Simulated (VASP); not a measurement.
The input files of a VASP run:

**INCAR**
```
ALGO = Normal
EDIFF = 1E-6
ENCUT = 400
ISIF = 2
ISMEAR = 0
LASPH = .TRUE.
LCHARG = .FALSE.
LMAXMIX = 4
LREAL = .FALSE.
LWAVE = .FALSE.
NELM = 100
PREC = Accurate
SIGMA = 0.01
SYSTEM = CsSbF6
```

**POSCAR**
```
CsSbF6
4.5189380
  0.8660253803   0.5000000000   0.5929806959
 -0.8660253803   0.5000000000   0.5929806959
  0.0000000000  -1.0000000000   0.5929806959
Cs Sb F
1 1 6
Cart
  0.0000000000   0.0000000000   0.8894710439
  0.0000000000   0.0000000000   0.0000000000
  0.5346667493  -0.4239600000   0.9396372107
 -0.5346667493   0.4239600000   0.8393048770
  0.0998267456   0.6750150000   0.9396372107
 -0.0998267456  -0.6750150000   0.8393048770
 -0.6344934949  -0.2510550000   0.9396372107
  0.6344934949   0.2510550000   0.8393048770
```

File KPOINTS:
```
Automatic
0
gamma
5 5 5
```

POTCAR, in this order: Cs_sv Sb F (LDA.64 set). Program: vasp_std.

Question: Write an equivalent input for the unnamed code.

Answer: One equivalent input (not run):
Unnamed-code input:
```yaml
crystal:
  lattice:
    - [3.9135150, 2.2594690, 2.6796430]
    - [-3.9135150, 2.2594690, 2.6796430]
    - [0.0000000, -4.5189380, 2.6796430]
  atoms:
    - { symbol: Cs, position: [0.5000000, 0.5000000, 0.5000000] }
    - { symbol: Sb, position: [0.0000000, 0.0000000, 0.0000000] }
    - { symbol: F, position: [0.6955700, 0.0781900, 0.8108400] }
    - { symbol: F, position: [0.3044300, 0.9218100, 0.1891600] }
    - { symbol: F, position: [0.8108400, 0.6955700, 0.0781900] }
    - { symbol: F, position: [0.1891600, 0.3044300, 0.9218100] }
    - { symbol: F, position: [0.0781900, 0.8108400, 0.6955700] }
    - { symbol: F, position: [0.9218100, 0.1891600, 0.3044300] }
kpoints:
  mp_grid: { grid: [5, 5, 5] }
hamiltonian:
  xc: lda
  pseudopotentials: { kind: paw }
scf:
  occupations: { method: gaussian, width: 0.01 }
  max_iter: 100
output: { forces: true, stress: true, eigenvalues: true }
```
Limits of the translation: each code has its own PAW files, so the cut-off isn't converted (ENCUT is set for VASP's; basis.ecutwfc is left out, and the unnamed code then takes the one that its files recommend); the unnamed code stops its SCF on the density residual and VASP on the energy change (EDIFF); the unnamed code's lda is the Perdew-Wang form, while the LDA potentials of VASP carry Perdew-Zunger's.

The structure comes from a computed database's CsSbF6 entry (R-3); how it stands against other phases isn't given here. The cell was not relaxed at this level.
